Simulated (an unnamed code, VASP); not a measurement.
**TiCo34 in two plane-wave programs**

Aim: how closely do two programs agree when they are given the same cell, functional and k mesh? The structure shown is the end of the VASP relaxation below.

Method: plane waves, with VASP 6.6.1 beside it; single point at PBEsol, in the unnamed code.

### 1. Starting point

The cell holds 35 atoms: 1 Ti and 34 Co. Its edges and angles: a = 7.359 Å, b = 7.359 Å, c = 7.912 Å, α = 90.0°, β = 90.0°, γ = 120.0°. It derives from Co. Nearest the centre at fractional (0.000, 0.000, 0.000): Ti1 at 0.38 Å, Co20 at 2.43 Å, Co35 at 2.43 Å, Co3 at 2.43 Å, Co13 at 2.43 Å, Co23 at 2.44 Å, Co17 at 2.48 Å, Co9 at 2.48 Å.

### 2. VASP: relaxation, PBEsol

This run makes the geometry at which the two programs are then compared.

Lines of VASP's logs that name or quote its potential files are left out.

The input, INCAR:

```
SYSTEM = TiCo34
PREC = Normal
ENCUT = 300
EDIFF = 1E-05
NELM = 120
ISMEAR = 1
SIGMA = 0.2
LREAL = Auto
ALGO = Fast
GGA = PS
NBANDS = 224
ISPIN = 2
MAGMOM = 1 2 2 2 2 2 2 2 2 2 2 2 2 2 2 2 2 2 2 2 2 2 2 2 2 2 2 2 2 2 2 2 2 2 2
LASPH = .TRUE.
LMAXMIX = 4
LORBIT = 11
LWAVE = .FALSE.
LCHARG = .TRUE.
KPAR = 4
NCORE = 2
IBRION = 2
NSW = 50
ISIF = 2
EDIFFG = -0.03
POTIM = 0.4
MAXMIX = 40
ISYM = 2
```

The input, POSCAR:

```
TiCo34
1.0
    7.3594550292      0.0000000000      0.0000000000
   -3.6797275146      6.3734750133      0.0000000000
    0.0000000000      0.0000000000      7.9121717626
Ti Co
1 34
Direct
    0.0000000000      0.0000000000      0.0000000000
    0.0000000000      0.0000000000      0.5000000000
    0.0000000000      0.3333333300      0.0000000000
    0.0000000000      0.3333333300      0.5000000000
    0.0000000000      0.6666666700      0.0000000000
    0.0000000000      0.6666666700      0.5000000000
    0.3333333300      0.0000000000      0.0000000000
    0.3333333300      0.0000000000      0.5000000000
    0.3333333300      0.3333333300      0.0000000000
    0.3333333300      0.3333333300      0.5000000000
    0.3333333300      0.6666666700      0.0000000000
    0.3333333300      0.6666666700      0.5000000000
    0.6666666700      0.0000000000      0.0000000000
    0.6666666700      0.0000000000      0.5000000000
    0.6666666700      0.3333333300      0.0000000000
    0.6666666700      0.3333333300      0.5000000000
    0.6666666700      0.6666666700      0.0000000000
    0.6666666700      0.6666666700      0.5000000000
    0.1111111100      0.2222222200      0.2500000000
    0.1111111100      0.2222222200      0.7500000000
    0.1111111100      0.5555555600      0.2500000000
    0.1111111100      0.5555555600      0.7500000000
    0.1111111100      0.8888888900      0.7500000000
    0.4444444400      0.2222222200      0.2500000000
    0.4444444400      0.2222222200      0.7500000000
    0.4444444400      0.5555555600      0.2500000000
    0.4444444400      0.5555555600      0.7500000000
    0.4444444400      0.8888888900      0.2500000000
    0.4444444400      0.8888888900      0.7500000000
    0.7777777800      0.2222222200      0.2500000000
    0.7777777800      0.2222222200      0.7500000000
    0.7777777800      0.5555555600      0.2500000000
    0.7777777800      0.5555555600      0.7500000000
    0.7777777800      0.8888888900      0.2500000000
    0.7777777800      0.8888888900      0.7500000000
```

The input, KPOINTS:

```
Automatic mesh
0
Gamma
5 5 4
0 0 0
```

The projector-augmented-wave data sets are Ti and Co (PBE family, release 64).

Run with:

```console
$ mpirun -np 8 vasp_std
```

Numbers of over 12 decimals in the logs are rounded to 6 here.

Log:

```text
[banner, memory and clock lines left out]
running    8 mpi-ranks, on    1 nodes
[...]
|                                                                             |
|               ----> ADVICE to this user running VASP <----                  |
|                                                                             |
|     You enforced a specific xc type in the INCAR file but a different       |
|     [... a line on the potential file left out ...]
|     I HOPE YOU KNOW WHAT YOU ARE DOING!                                     |
|                                                                             |

 LDA part: xc-table for (Slater+PW92), standard interpolation
 POSCAR, INCAR and KPOINTS ok, starting setup
[...]
entering main loop
       N       E                     dE             d eps       ncg     rms          rms(c)
DAV:   1     0.201538496147E+04    0.20154E+04   -0.85217E+04 30088   0.123E+03
DAV:   2    -0.796702564397E+02   -0.20951E+04   -0.19383E+04 29568   0.312E+02
[...]
RMM:  38    -0.270247507798E+03   -0.24956E-04   -0.94325E-05 30600   0.282E-02    0.834E-02
RMM:  39    -0.270247481238E+03    0.26560E-04   -0.38642E-05 26001   0.210E-02    0.371E-02
RMM:  40    -0.270247487658E+03   -0.64196E-05   -0.15478E-05 16917   0.113E-02
   1 F= -.27024749E+03 E0= -.27025591E+03  d E =-.270247E+03  mag=    51.0282
[... from here on, the cycles between the ionic steps are left out ...]
   6 F= -.27047125E+03 E0= -.27047940E+03  d E =-.361088E-01  mag=    51.1609
   7 F= -.27049125E+03 E0= -.27049947E+03  d E =-.561097E-01  mag=    51.1322
   8 F= -.27051622E+03 E0= -.27052455E+03  d E =-.249752E-01  mag=    51.1480
   9 F= -.27053415E+03 E0= -.27054250E+03  d E =-.429061E-01  mag=    51.1840
  10 F= -.27055237E+03 E0= -.27056097E+03  d E =-.182188E-01  mag=    51.2043
  11 F= -.27055613E+03 E0= -.27056480E+03  d E =-.219726E-01  mag=    51.2220
  12 F= -.27056255E+03 E0= -.27057108E+03  d E =-.642417E-02  mag=    51.2431
  13 F= -.27056255E+03 E0= -.27057108E+03  d E =-.642428E-02  mag=    51.2426
  14 F= -.27056374E+03 E0= -.27057228E+03  d E =-.118476E-02  mag=    51.2456
 trial-energy change:   -0.001185  1 .order   -0.001177   -0.002237   -0.000117
 step:   2.7556(harm=  2.7556)  dis= 0.00564  next Energy=  -270.563731 (dE=-0.118E-02)
 reached required accuracy - stopping structural energy minimisation
```

From OUTCAR (step 2):

```text
  Total        1.1133399     -0.3832351     -0.9164206     -1.2960720      1.2021671     -2.0822143
  in kB        4.8064087     -1.6544675     -3.9562868     -5.5952830      5.1898856     -8.9891443
  external PRESSURE =      -0.2681152 kB  Pullay stress =       0.0000000 kB

 POSITION                                       TOTAL-FORCE (eV/Angst)
 -----------------------------------------------------------------------------------
     -3.50918      6.27501      0.32665         0.011166     -0.006447      0.011240
     -3.66490      6.36491      3.87745        -0.002636      0.001522     -0.017242
     -1.20754      2.10921      7.89791         0.000468     -0.001704     -0.002274
      6.10562      2.13212      3.98013        -0.001830     -0.003817     -0.004497
     -2.40452      4.18196      7.86949         0.002504     -0.013349     -0.005562
     -2.45513      4.27322      3.94019        -0.010520     -0.007462     -0.000600
     -1.14422      6.36487      7.86949         0.012813      0.004506     -0.005562
     -1.24856      6.36307      3.94019         0.001202      0.012842     -0.000600
      1.24814      2.14145      7.89809        -0.005423      0.007990     -0.006575
      1.21899      2.12870      3.96312         0.009316      0.010812      0.001572
      0.01033      4.24302      0.00231        -0.015515      0.008957     -0.020246
     -0.00698      4.25301      3.93227         0.000847     -0.000489      0.005721
      1.24933      6.36462      7.89791         0.001710      0.000447     -0.002274
      4.88607      0.01979      3.98013         0.002390      0.003494     -0.004497
[...]
-----------------------------------------------------------------------------------
    total drift:                                0.008720     -0.005020      0.045770

  FREE ENERGIE OF THE ION-ELECTRON SYSTEM (eV)
  ---------------------------------------------------
  free  energy   TOTEN  =      -270.5637356710 eV

  energy  without entropy=     -270.5893780488  energy(sigma->0) =     -270.57228313

 reached required accuracy - stopping structural energy minimisation

 magnetization (x)
# of ion       s       p       d       tot
------------------------------------------
    1       -0.036  -0.093  -0.603  -0.732
    2       -0.011  -0.041   1.668   1.616
    3       -0.012  -0.045   1.565   1.508
    4       -0.014  -0.045   1.631   1.572
    5       -0.013  -0.050   1.453   1.390
    6       -0.014  -0.045   1.694   1.635
    7       -0.013  -0.050   1.453   1.390
    8       -0.014  -0.045   1.694   1.635
    9       -0.012  -0.050   1.505   1.443
   10       -0.015  -0.050   1.616   1.552
   11       -0.014  -0.047   1.563   1.502
   12       -0.012  -0.051   1.642   1.579
   13       -0.012  -0.045   1.565   1.508
[...]
--------------------------------------------------
tot         -0.479  -1.668  53.542  51.395

[... 1 further part left out ...]
```

The magnetic state follows from one typed start and may not be the lowest. The PAW data sets were made with PBE, which is usual practice but a small mismatch for other functionals. The data set Ti keeps the semicore shell frozen, which is cheaper and a little less accurate. The run keeps the 2 symmetry operations of its start, so it cannot find a distortion of lower symmetry.

[end of part 1 of 2]

[Lines on the potential files, build, host, timing and source positions are cut from VASP's logs without a mark.]

[Logs are printed without paths, hosts, clocks, repeated set-up lines and the standing remarks that a program may print on its own settings, such as how far it seeks lower states.]

[Hosts, paths, dates, database ids (printed as entryN), source tags and the programs' standing remarks are cut or masked in the printed files.]
